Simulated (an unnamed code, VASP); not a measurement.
## Two plane-wave programs on SrAgI3

```
Sr Ag I
1.0
     5.80891    0.00000    0.00000
     0.00000    5.80891    0.00000
     0.00000    0.00000    5.80891
Sr Ag I
1 1 3
Direct
  0.00000 0.00000 0.00000
  0.50000 0.50000 0.50000
  0.50000 0.50000 0.00000
  0.00000 0.50000 0.50000
  0.50000 0.00000 0.50000
```

Change from the starting cell: species swapped into the PrCrO3 type (Pm-3m, No. 221).

Alike in both runs: functional PBE; k mesh 8 × 8 × 8; occupations gaussian, width 0.1 eV; no spin polarisation.

The unnamed code relaxed the structure, and its values are those at the end. VASP's run is a single point on that final structure, the one shown.

```csv
,VASP,unnamed code
version,VASP 6.6.1,unnamed code
potentials or method,"VASP PAW PBE potentials, release 64 (Sr_sv, Ag, I)","scalar-relativistic, plane waves, PAW"
plane-wave cutoff (eV),520,420
valence electrons in the cell,42,80
```

```csv
,VASP,unnamed code,unnamed code less VASP
gap on the k mesh at the Fermi level (eV),none,none,-
pressure (GPa),0.0,0.0,+0.02
```

A gap of «none» marks a metal or a gap that the smearing closes. The functional is the same, so the differences come from potentials, cutoffs and numerics. The two sets of potentials don't hold the same shells in valence.

Spin-orbit coupling is left out, which matters for the levels of I.

Cost of the runs:

|  | unnamed code | VASP |
| --- | --- | --- |
| wall time | 85 s | not given |
| run on | 1 thread | 1 core |
| processor | Intel Xeon Platinum 8259CL (Skylake/Cascade Lake) | Intel Xeon Platinum 8259CL (Skylake/Cascade Lake) |
| launch command | `dft run input.yaml --threads 1 --pin off --max-ram 2560MiB --backend cpu --events-out ev --progress --plain --runs-dir out` | `mpirun -np 1 vasp_std > vasp.out` |

Each time is that of a single run on a host shared with other jobs, which can slow it. The unnamed code's time covers its whole relaxation, of 3 steps. The unnamed code was a development build. These times show the scale of the cost.
